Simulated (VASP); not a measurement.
Calculation: PBE GGA with spin-orbit coupling, VASP's PBE PAW potentials (set 64) (plane waves; VASP 6.6.1).

The input files of a VASP run:

File POSCAR:
```
HgS
1
    0.0000000000     2.9944608665     2.9944608665
    2.9944608665     0.0000000000     2.9944608665
    2.9944608665     2.9944608665     0.0000000000
Hg S
1 1
Direct
  0.0000000000   0.0000000000   0.0000000000
  0.2500000000   0.2500000000   0.2500000000
```

### KPOINTS
```
Automatic mesh
0
Gamma
6 6 6
0 0 0
```

**INCAR**
```
SYSTEM  =  HgS
PREC  =  Accurate; ENCUT  =  350; LREAL  =  .FALSE.
LASPH  =  .TRUE.
EDIFF  =  1E-6; NELM  =  100; ALGO  =  Normal
LMAXMIX  =  6
ISMEAR  =  0; SIGMA  =  0.05
GGA  =  PE; GGA_COMPAT  =  .FALSE.
MAGMOM  =  6*0; LSORBIT  =  .TRUE.
LWAVE  =  .TRUE.; LCHARG  =  .FALSE.
```

POTCAR, in this order: Hg S (PBE.64 set). Program: vasp_ncl.

Output of the run:

**OSZICAR**
```
       N       E                     dE             d eps       ncg     rms          rms(c)
DAV:   1     0.101102473146E+03    0.10110E+03   -0.69416E+03  1144   0.916E+02
DAV:   2    -0.366800503298E-02   -0.10111E+03   -0.97807E+02  1268   0.266E+02
DAV:   3    -0.520884162753E+01   -0.52052E+01   -0.51641E+01  1314   0.602E+01
DAV:   4    -0.526585594552E+01   -0.57014E-01   -0.56939E-01  1294   0.628E+00
DAV:   5    -0.526676005480E+01   -0.90411E-03   -0.90404E-03  1326   0.792E-01    0.112E+01
DAV:   6    -0.482014322808E+01    0.44662E+00   -0.79585E-01  1504   0.152E+01    0.822E+00
DAV:   7    -0.482551023050E+01   -0.53670E-02   -0.30865E-01  1186   0.426E+00    0.422E+00
DAV:   8    -0.482155306572E+01    0.39572E-02   -0.21671E-02  1228   0.210E+00    0.162E+00
DAV:   9    -0.482170166843E+01   -0.14860E-03   -0.24594E-03  1272   0.369E-01    0.182E-01
DAV:  10    -0.482149216407E+01    0.20950E-03   -0.12561E-03  1470   0.574E-01    0.638E-02
DAV:  11    -0.482153682954E+01   -0.44665E-04   -0.21510E-04  1176   0.159E-01    0.497E-02
DAV:  12    -0.482154754438E+01   -0.10715E-04   -0.22472E-05  1302   0.439E-02    0.326E-02
DAV:  13    -0.482154917973E+01   -0.16353E-05   -0.10180E-05  1154   0.277E-02    0.201E-02
DAV:  14    -0.482154915137E+01    0.28359E-07   -0.15471E-06   984   0.186E-02
   1 F= -.48215492E+01 E0= -.48214775E+01  d E =-.143246E-03  mag=    -0.0000     0.0000    -0.0000
```

OUTCAR:
```
------------------------ aborting loop because EDIFF is reached ----------------------------------------
  FORCE on cell =-STRESS in cart. coord.  units (eV):
  Direction    XX          YY          ZZ          XY          YZ          ZX
  --------------------------------------------------------------------------------------
  Total       -0.1194079     -0.1194079     -0.1194079     -0.0000000      0.0000000      0.0000000
  in kB       -3.5625244     -3.5625244     -3.5625244     -0.0000000      0.0000000      0.0000000
  external PRESSURE =      -3.5625244 kB  Pullay stress =       0.0000000 kB
  volume of cell :       53.70
      direct lattice vectors                 reciprocal lattice vectors
     0.000000000  2.994460866  2.994460866    -0.166974966  0.166974966  0.166974966
     2.994460866  0.000000000  2.994460866     0.166974966 -0.166974966  0.166974966
     2.994460866  2.994460866  0.000000000     0.166974966  0.166974966 -0.166974966
  FREE ENERGIE OF THE ION-ELECTRON SYSTEM (eV)
  ---------------------------------------------------
  free  energy   TOTEN  =        -4.8215491514 eV

  energy  without entropy=       -4.8214059049  energy(sigma->0) =       -4.82147753

 Ion:    1  E_soc:     -0.5514580

 Ion:    2  E_soc:     -0.0022992
```
(Selected blocks of OUTCAR.)

The compound is HgS in the zinc blende structure, metacinnabar; cinnabar is the stable form. It was relaxed first, which changed the volume by +7 %.
